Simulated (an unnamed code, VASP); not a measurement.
**Cross-check of TaC (TaC strained to the junction's net) between VASP and the unnamed code**

Aim: how closely do two programs agree when they are given the same cell, functional and k mesh? The cell is generated by rule, not measured, and may not be a known phase. The structure shown is the end of the unnamed-code relaxation below.

Main program and level: unnamed code; plane waves, with VASP 6.6.1 beside it; PBE.

## 1. The starting structure

The structure is cubic, space group Fm-3m (No. 225). The conventional cell has a = 4.476 Å, b = 4.476 Å, c = 4.476 Å, α = 90.00°, β = 90.00°, γ = 90.00°. Nearest to Ta lie 6 C at 2.24 Å. C has 6 Ta at 2.24 Å nearest. Farther neighbours are not listed.

## 2. The unnamed code: relaxation, PBE

The unnamed code runs on its default PAW (the set named soft_2) files.

This run makes the geometry at which the two programs are then compared.

Contents of input.yaml:

```yaml
crystal:
  lattice:
    - [3.165, 0.0, 0.0]
    - [-1.5825, 2.740970403, 0.0]
    - [0.0, 0.0, 7.7644544253]
  atoms:
    - { symbol: Ta, position: [0.0, 0.0, 0.0] }
    - { symbol: C, position: [0.3333333333, 0.6666666667, 0.1666666667] }
    - { symbol: Ta, position: [0.6666666667, 0.3333333333, 0.3333333333] }
    - { symbol: C, position: [0.0, 0.0, 0.5] }
    - { symbol: Ta, position: [0.3333333333, 0.6666666667, 0.6666666667] }
    - { symbol: C, position: [0.6666666667, 0.3333333333, 0.8333333333] }
kpoints:
  mp_grid: { grid: [12, 12, 4] }
scf:
  occupations: { method: fermi_dirac, width: 0.1 }
  max_iter: 150
hamiltonian:
  xc: pbe
relax:
  f_tol: 0.01
  max_steps: 40
  cell: { fix: [a, b, angles] }
```

On the command line:

```
$ dft run input.yaml --threads 4 --pin off --max-ram 10240MiB --backend cpu --events-out ev --progress --plain --runs-dir out
```

Numbers of over 12 decimals in the logs are rounded to 6 here.

The program printed:

```text
Engine: dft, aarch64-unknown-linux-gnu
Pseudopotentials: kind: paw
Pseudopotential: Ta, paw, valence charge 13, recommended cutoff 420 eV (normal), Ta.paw
Pseudopotential: C, paw, valence charge 4, recommended cutoff 420 eV (normal), C.paw
Functional definition: PBE
  parameter kappa = 0.804
  parameter beta = 0.066725
  exchange = pbe_x(kappa = kappa, mu = beta*pi^2/3)
  correlation = pbe_c(beta = beta)
Crystal: 6 atoms, lattice volume = 67.358 Å³
Basis set: ecut = 420 eV, 1297 PW (Γ), exchange–correlation on 48×48×108 points (8 copies of the dense FFT grid, shifted against one another)
Bands: 32, of which v1, the nominal top of the filled ones, is band 26 counted from 1 (25 counted from 0)
Symmetry: 36 space group operations
Space group: R-3m (ITA 166), of the structure as read, at distance tolerance 4.1e-5 Å
k-points: 69 of 576
Non-local potential: Ta, projectors of the file, l = 0: 3, l = 1: 2, l = 2: 2, l = 3: 1
Non-local potential: C, projectors of the file, l = 0: 2, l = 1: 2, l = 2: 1
PAW form: soft (Blöchl's): semilocal exchange-correlation on the pseudo side does not see the compensation charge
PAW one-centre angular grid: Ta, 590 points (default); XC on 64 Gauss nodes
PAW one-centre angular grid: C, 110 points (default); XC on 64 Gauss nodes
Initial density: superposition of atomic densities (neutral atoms: chi_scale 0, normalization atom), corrected by the library's trained network
Initial wavefunctions: pseudopotential atomic-orbital guess
Functional: x = pbe(κ = 0.804, μ = 0.219515), c = pbe(β = 0.066725)
SCF iter   1: F=—  HF=-30553.193385 eV  |F-HF|=—  |Δ(HF+E_count)|=         —  Δρ=1.98e-3  dr2=2.17e-3  ethr=1.77e-3  ⟨swp⟩=5.3  Hψ=9019  notcnv=0
preconditioner: auto → Kerker (q_TF=auto, 2.605 Å⁻¹)  [metal: Δε(μ)=0.035 eV  Ē_g=8.312 eV  σ=0.100 eV  W_gap=0.09  n_scr=24 (ndim 8)  ℏωp=23.5 eV  f_vac=0.000  D(μ)=1.72/eV (n_scr^D=4)]
SCF iter   2: F=—  HF=-30553.193013 eV  |F-HF|=—  |Δ(HF+E_count)|=   3.72e-4  Δρ=1.01e-3  dr2=3.50e-4  ethr=4.26e-6  ⟨swp⟩=2.0  Hψ=4436  notcnv=0
SCF iter   3: F=—  HF=-30553.193248 eV  |F-HF|=—  |Δ(HF+E_count)|=   2.35e-4  Δρ=3.18e-4  dr2=3.11e-5  ethr=6.87e-7  ⟨swp⟩=2.0  Hψ=3082  notcnv=0
SCF iter   4: F=—  HF=-30553.193313 eV  |F-HF|=—  |Δ(HF+E_count)|=   6.46e-5  Δρ=5.57e-5  dr2=2.09e-6  ethr=6.09e-8  ⟨swp⟩=2.0  Hψ=2924  notcnv=0
SCF iter   5: F=—  HF=-30553.193313 eV  |F-HF|=—  |Δ(HF+E_count)|=   9.10e-8  Δρ=1.59e-5  dr2=1.05e-7  ethr=4.10e-9  ⟨swp⟩=2.0  Hψ=3114  notcnv=0
SCF iter   6: F=-30553.193313 eV  HF=-30553.193313 eV  |F-HF|=3.55e-9  |Δ(HF+E_count)|=   2.21e-9  Δρ=3.80e-6  dr2=6.43e-9  ethr=1.96e-10  ⟨swp⟩=4.0  Hψ=6489  notcnv=0
SCF 1 converged in 6 iterations: F = -30553.193313 eV  dr2 = 6.43e-9
  greatest PAW one-centre occupation: 0.999 electrons in one spin orbital (limit 2), on the Ta atom at site 4 (counted from 0), in its partial waves of l = 0
relax step   1: F+E_penalty+E_count = -30553.19331271 eV  Δ(F+E_penalty+E_count) = +0.000e0 eV  max|allowed force component| = 1.216e-26 eV/Å  Δτ_max = 0.0000 Å  P = -0.528 GPa  Ω = 67.358 Å³  fix = [a, b, alpha, beta, gamma]  reactions: a -0.312, b -0.312 GPa  (6 SCF iters, dr2 threshold 1.00e-7 eV, accepted)
[...]
relax step   2: F+E_penalty+E_count = -30553.19366036 eV  Δ(F+E_penalty+E_count) = -3.477e-4 eV  max|allowed force component| = 2.297e-26 eV/Å  Δτ_max = 0.0000 Å  P = +0.644 GPa  Ω = 67.116 Å³  energy of the carried Pulay correction = +4.491e-4 eV  fix = [a, b, alpha, beta, gamma]  (4 SCF iters, dr2 threshold 6.00e-7 eV, rejected (line search))
[...]
relax step   3: F+E_penalty+E_count = -30553.19386146 eV  Δ(F+E_penalty+E_count) = -5.487e-4 eV  max|allowed force component| = 2.888e-27 eV/Å  Δτ_max = 0.0000 Å  P = +0.016 GPa  Ω = 67.245 Å³  energy of the carried Pulay correction = +2.091e-4 eV  fix = [a, b, alpha, beta, gamma]  reactions: a +0.026, b +0.026 GPa  (6 SCF iters, accepted)
[...]
relax step   4: F+E_penalty+E_count = -30553.19373534 eV  Δ(F+E_penalty+E_count) = +1.261e-4 eV  max|allowed force component| = 4.548e-27 eV/Å  Δτ_max = 0.0000 Å  P = +0.012 GPa  Ω = 67.245 Å³  fix = [a, b, alpha, beta, gamma]  reactions: a +0.024, b +0.024 GPa  stress off target by 1.12e-2 GPa on what of the cell is left free  SCF on the basis re-selected at this cell (its energy is not comparable with the rows above)  (3 SCF iters)
basis re-selected at this cell: Δ(F+E_penalty+E_count) = +1.261e-4 eV, ΔP = -0.003 GPa vs the last step (what re-selecting the basis moved, of the pressure what is left beyond the Pulay correction that the steps carried, after the strain that the cell walked since its last selection, with what the two solves' SCF thresholds leave and, on support functions, any second-order correction that the steps lacked; it is no m [...]
SCF converged after 3 iterations
Free energy (F): -30553.193735 eV
Harris-Foulkes:  -30553.193735 eV  (|F-HF|=1.46e-11)
Internal energy: -30553.135941 eV  (E = F + TS)
E sigma→0 (E₀):  -30553.164838 eV
Entropy (-TS):   -0.057795 eV (-9.632 meV/atom)
Fermi energy:    19.727102 eV
--- Per-component energies (eV) ---
  E_band       = -207.172829
  E_kinetic    = 1368.528398
  E_local      = -1683.230342  (includes V_loc(G=0)·N_el)
  E_nonlocal   = 122.402426
  E_hartree    = 570.509050
  E_xc         = -803.661483
  E_vxc        = -796.388465  (∫ρ·V_xc dr)
  E_paw        = -25487.451601  (= ΣΔE_a)
  E_vpaw       = -359.503330  (= ΣTr[D̂ρ^β])
  E_aug_tail   = 0.000494  (compensation charges beyond the density's cutoff)
  E_ewald      = -4640.232883
  E_smearing   = -0.057795  (= −TS)
  E_closure    = 0.000000  (closes the sum)
  Σ components = -30553.193735   (vs F -30553.193735, Δ=0.00e0)
--- Forces (eV/Å), atoms counted from 1 ---
  atom   1  Ta     0.00000000    -0.00000000     0.00000000
  atom   2  C      0.00000000    -0.00000000     0.00000000
  atom   3  Ta    -0.00000000     0.00000000    -0.00000000
  atom   4  C      0.00000000     0.00000000     0.00000000
  atom   5  Ta     0.00000000     0.00000000     0.00000000
  atom   6  C      0.00000000    -0.00000000     0.00000000
  max |Σ_I F_I| component: 2.46e-27 eV/Å
--- Stress (GPa, compression-positive) ---
        0.024015      -0.000000       0.000000
       -0.000000       0.024015       0.000000
        0.000000       0.000000      -0.011244
  P = ⅓ Tr σ = 0.0123 GPa (0.123 kbar)
--- Relaxed structure (3 steps of the walk, 2 accepted, 1 SCFs on fresh bases) ---
  F+E_penalty+E_count = -30553.19373534 eV   max|allowed force component| = 4.548e-27 eV/Å   (the final SCF, on the basis selected at the relaxed cell)
  cell:  # Å, volume = 67.2453 Å³
    - [3.165000, 0, 0]
    - [-1.582500, 2.740970, 0]
    - [0, 0, 7.751466]
  atoms:
    - { symbol: Ta, position: [0, 0, 0] }
    - { symbol: C, position: [0.333333, 0.666667, 0.166667] }
    - { symbol: Ta, position: [0.666667, 0.333333, 0.333333] }
    - { symbol: C, position: [0, 0, 0.5] }
    - { symbol: Ta, position: [0.333333, 0.666667, 0.666667] }
    - { symbol: C, position: [0.666667, 0.333333, 0.833333] }
```

It took 7.2 s on 4 threads of Arm Neoverse V1, shared host; peak memory 0.45 GiB.

In the SCF lines HF is the Harris–Foulkes energy and dr2 the Hartree energy of the density residual, in eV; the loop may stop once dr2 is under the threshold and the program's other checks hold. Hψ counts applications of the Hamiltonian.

## 3. VASP: single point, PBE

The same cell, functional, mesh and smearing now go to VASP, with its own data sets.

Lines of VASP's logs that name or quote its potential files are left out.

Contents of INCAR:

```
SYSTEM = TaC
PREC = Accurate
ENCUT = 600
EDIFF = 1E-06
NELM = 120
ISMEAR = -1
SIGMA = 0.1
LREAL = .FALSE.
ALGO = Normal
GGA = PE
NBANDS = 28
LASPH = .TRUE.
LORBIT = 11
LWAVE = .FALSE.
LCHARG = .FALSE.
ISIF = 2
GGA_COMPAT = .FALSE.
KPAR = 2
```

Contents of POSCAR:

```
TaC
1.0
    3.1650000000      0.0000000000      0.0000000000
   -1.5825000000      2.7409704030      0.0000000000
    0.0000000000      0.0000000000      7.7514664684
Ta C
3 3
Direct
    0.0000000000      0.0000000000      0.0000000000
    0.6666666667      0.3333333333      0.3333333333
    0.3333333333      0.6666666667      0.6666666667
    0.3333333333      0.6666666667      0.1666666667
    0.0000000000      0.0000000000      0.5000000000
    0.6666666667      0.3333333333      0.8333333333
```

Contents of KPOINTS:

```
Automatic mesh
0
Gamma
12 12 4
0 0 0
```

Potentials, in the order of the species: Ta_pv and C (PBE family, release 64).

On the command line:

```
$ mpirun -np 2 vasp_std
```

The program printed:

```text
[banner, memory and clock lines left out]
running    2 mpi-ranks, on    1 nodes
 distrk:  each k-point on    1 cores,    2 groups
 distr:  one band on    1 cores,    1 groups

 POSCAR found type information on POSCAR TaC
 POSCAR found :  2 types and       6 ions
 LDA part: xc-table for (Slater+PW92), standard interpolation
 POSCAR, INCAR and KPOINTS ok, starting setup
 FFT: planning ... GRIDC
 FFT: planning ... GRID_SOFT
 FFT: planning ... GRID
 WAVECAR not read
 entering main loop
       N       E                     dE             d eps       ncg     rms          rms(c)
DAV:   1     0.417199063853E+03    0.41720E+03   -0.26503E+04  3864   0.183E+03
DAV:   2    -0.525409460455E+02   -0.46974E+03   -0.45924E+03  4372   0.494E+02
DAV:   3    -0.766121269601E+02   -0.24071E+02   -0.23594E+02  4900   0.970E+01
DAV:   4    -0.770921423219E+02   -0.48002E+00   -0.47159E+00  5036   0.126E+01
DAV:   5    -0.770995997456E+02   -0.74574E-02   -0.74133E-02  4988   0.139E+00    0.415E+01
DAV:   6    -0.668303330520E+02    0.10269E+02   -0.60323E+01  4608   0.377E+01    0.166E+01
DAV:   7    -0.666923262218E+02    0.13801E+00   -0.18032E+00  4628   0.745E+00    0.783E+00
DAV:   8    -0.666516402489E+02    0.40686E-01   -0.13557E-01  4640   0.227E+00    0.612E-01
DAV:   9    -0.666481612037E+02    0.34790E-02   -0.44757E-02  5372   0.855E-01    0.246E-01
DAV:  10    -0.666474654898E+02    0.69571E-03   -0.99344E-03  4896   0.584E-01    0.908E-02
DAV:  11    -0.666473580247E+02    0.10747E-03   -0.35233E-04  5008   0.121E-01    0.347E-02
DAV:  12    -0.666473347964E+02    0.23228E-04   -0.19093E-04  4976   0.739E-02    0.126E-02
DAV:  13    -0.666473336035E+02    0.11930E-05   -0.62757E-06  4244   0.160E-02    0.301E-03
DAV:  14    -0.666473335265E+02    0.77001E-07   -0.21256E-07  2664   0.385E-03
   1 F= -.66647334E+02 E0= -.66618437E+02  d E =-.577927E-01
```

OUTCAR, selected parts (step 3):

```text
ion  position               nearest neighbor table
   1  0.000  0.000  0.000-   4 2.24   6 2.24   6 2.24   4 2.24   6 2.24   4 2.24   2 3.16   3 3.16
                             3 3.16   2 3.16   2 3.16   3 3.16
   2  0.667  0.333  0.333-   4 2.24   4 2.24   5 2.24   4 2.24   5 2.24   5 2.24   1 3.16   1 3.16
                             1 3.16   3 3.16   3 3.16   3 3.16
   3  0.333  0.667  0.667-   6 2.24   6 2.24   5 2.24   6 2.24   5 2.24   5 2.24   1 3.16   1 3.16
                             1 3.16   2 3.16   2 3.16   2 3.16
   4  0.333  0.667  0.167-   2 2.24   2 2.24   1 2.24   2 2.24   1 2.24   1 2.24
   5  0.000  0.000  0.500-   2 2.24   3 2.24   2 2.24   3 2.24   2 2.24   3 2.24
   6  0.667  0.333  0.833-   3 2.24   3 2.24   1 2.24   3 2.24   1 2.24   1 2.24

  LATTYP: Found a hexagonal cell.
 ALAT       =     3.1650000000
 C/A-ratio  =     2.4491205271

 Subroutine GETGRP returns: Found 12 space group operations
 (whereof 12 operations were pure point group operations)

The static configuration has the point symmetry D_3d.

 Found     69 irreducible k-points:

   k-points           NKPTS =     69   k-points in BZ     NKDIM =     69   number of bands    NBANDS=     28

   dimension x,y,z NGX =    28 NGY =   28 NGZ =   64
   dimension x,y,z NGXF=    56 NGYF=   56 NGZF=  128

   ENCUT  =  600.0 eV  44.10 Ry    6.64 a.u.   6.32  6.32 15.48*2*pi/ulx,y,z

   NELECT =      45.0000    total number of electrons

 k-points in reciprocal lattice and weights: Automatic mesh
   0.00000000  0.00000000  0.00000000       0.002
   0.08333333  0.00000000  0.00000000       0.010
   0.16666667  0.00000000  0.00000000       0.010
   0.25000000  0.00000000  0.00000000       0.010
   0.33333333  0.00000000  0.00000000       0.010
   0.41666667  0.00000000  0.00000000       0.010
   0.50000000  0.00000000  0.00000000       0.005
   0.08333333  0.08333333  0.00000000       0.010
   0.16666667  0.08333333  0.00000000       0.021
[...]
0.33333333  0.25000000  0.50000000       0.021
   0.33333333  0.33333333  0.50000000       0.003

 average (electrostatic) potential at core
       1 -35.4479       2 -35.4479       3 -35.4479       4 -46.8408       5 -46.8408
       6 -46.8408

 E-fermi :   8.2582

 k-point     1 :       0.0000    0.0000    0.0000
  band No.  band energies     occupation
    ...
     20       6.9471      2.00000
     21       6.9485      2.00000
     22       7.7840      1.98272
     23       7.7840      1.98272
     24       7.7857      1.98241
     25       8.8945      0.00344
     26       8.8945      0.00344
     27       9.6508      0.00000
     28       9.6508      0.00000

 k-point     2 :       0.0833    0.0000    0.0000
  band No.  band energies     occupation
    ...
     20       6.4577      2.00000
     21       6.4890      2.00000
     22       7.1167      1.99998
     23       7.8030      1.97914
     24       8.3105      0.74457
     25       8.6613      0.03492
     26       9.2107      0.00015
     27       9.6557      0.00000
     28       9.6623      0.00000

 k-point     3 :       0.1667    0.0000    0.0000
  band No.  band energies     occupation
    ...
     20       5.3137      2.00000
     21       5.6308      2.00000
     22       7.2911      1.99987
     23       7.6935      1.99297
     24       8.2811      0.88607
     25       8.9692      0.00163
     26       9.0755      0.00056
     27      10.2825      0.00000
     28      10.9344      0.00000

  Total        0.2542154      0.2542154      0.2388736      0.0000000      0.0000000      0.0000000
  in kB        6.0569019      6.0569019      5.6913687      0.0000000      0.0000000      0.0000000
  external PRESSURE =       5.9350575 kB  Pullay stress =       0.0000000 kB

  energy-cutoff  :      600.00
  volume of cell :       67.25
      direct lattice vectors                 reciprocal lattice vectors
     3.165000000  0.000000000  0.000000000     0.315955766  0.182417147  0.000000000
    -1.582500000  2.740970403  0.000000000     0.000000000  0.364834293  0.000000000
     0.000000000  0.000000000  7.751466468     0.000000000  0.000000000  0.129007847

 POSITION                                       TOTAL-FORCE (eV/Angst)
 -----------------------------------------------------------------------------------
      0.00000      0.00000      0.00000        -0.000000      0.000000     -0.000000
      1.58250      0.91366      2.58382        -0.000000      0.000000      0.000000
     -0.00000      1.82731      5.16764        -0.000000      0.000000     -0.000000
     -0.00000      1.82731      1.29191        -0.000000      0.000000     -0.000000
      0.00000      0.00000      3.87573         0.000000      0.000000     -0.000000
      1.58250      0.91366      6.45956         0.000000     -0.000000      0.000000
 -----------------------------------------------------------------------------------
    total drift:                               -0.000000      0.000000      0.000000

  FREE ENERGIE OF THE ION-ELECTRON SYSTEM (eV)
  ---------------------------------------------------
  free  energy   TOTEN  =       -66.6473335265 eV

  energy  without entropy=      -66.5895408320  energy(sigma->0) =      -66.61843718

 total charge
# of ion       s       p       d       tot
------------------------------------------
    1        0.298   6.265   2.367   8.930
    2        0.298   6.265   2.367   8.930
    3        0.298   6.265   2.367   8.930
    4        0.862   1.576   0.000   2.438
    5        0.862   1.576   0.000   2.438
    6        0.862   1.576   0.000   2.438
--------------------------------------------------
tot          3.481  23.523   7.101  34.105

[... 3 further parts left out ...]
```

The run ends at a pressure of 0.59 GPa.

## 4. Side by side

Known differences besides the potentials themselves: the data sets hold 51 valence electrons in the unnamed code (on its default PAW (the set named soft_2) files) and 45 in VASP; the cutoff is 420 eV in the unnamed code and 600 eV in VASP; the unnamed code's pressure holds a Pulay correction, VASP's none. Total energies have different zeros and are not compared.

The two programs side by side:

```csv
quantity,unnamed code,VASP,difference
pressure (GPa),0.01,0.59,-0.58
```

## 5. Summary of results

* difference in pressure (single point, PBE): -0.58 GPa

**Reading.** The difference in pressure is -0.58 GPa (single point, PBE), within the 1 GPa picked in this series as the mark of a large difference. The data sets hold unlike numbers of valence electrons (51 in the unnamed code and 45 in VASP), so part of the differences may come from the potentials. Such differences can come from data sets, numerical settings and the points named under the comparisons, not from the functional's error against experiment.

[Lines on the potential files, build, host, timing and source positions are cut from VASP's logs without a mark.]

[Logs are printed without paths, hosts, clocks, repeated set-up lines and the standing remarks that a program may print on its own settings, such as how far it seeks lower states.]

[Hosts, paths, dates, database ids (printed as entryN), source tags and the programs' standing remarks are cut or masked in the printed files.]

[VASP runs that did not converge can be left out without a line of their own.]
